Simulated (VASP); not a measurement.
Data:

```xyz
2
Lattice="3.8585 0.0000 0.0000 0.0000 3.8585 0.0000 0.0000 0.0000 3.8585" Properties=species:S:1:pos:R:3 pbc="T T T"
Tl     0.0000     0.0000     0.0000
Cl     1.9292     1.9292     1.9292
```

Computed with SCAN meta-GGA, VASP's PBE PAW potentials (set 64) (plane waves; VASP 6.6.1). Run with 520 eV cut-off, 7×7×7 Γ-centred mesh, Gaussian smearing of 0.050 eV, potentials Tl_d Cl.

Problem. Predict the energy per atom (σ→0).

Solution. 
```
Quantity                                 Value
---------------------  -----------------------
energy per atom (σ→0)  -3976.5 kJ/mol of atoms
```

The absolute energy has meaning only against runs of the same code, potentials and settings.

The compound is TlCl in the CsCl type structure. This cell is one point of a volume scan, at 1.03 of the reference volume.
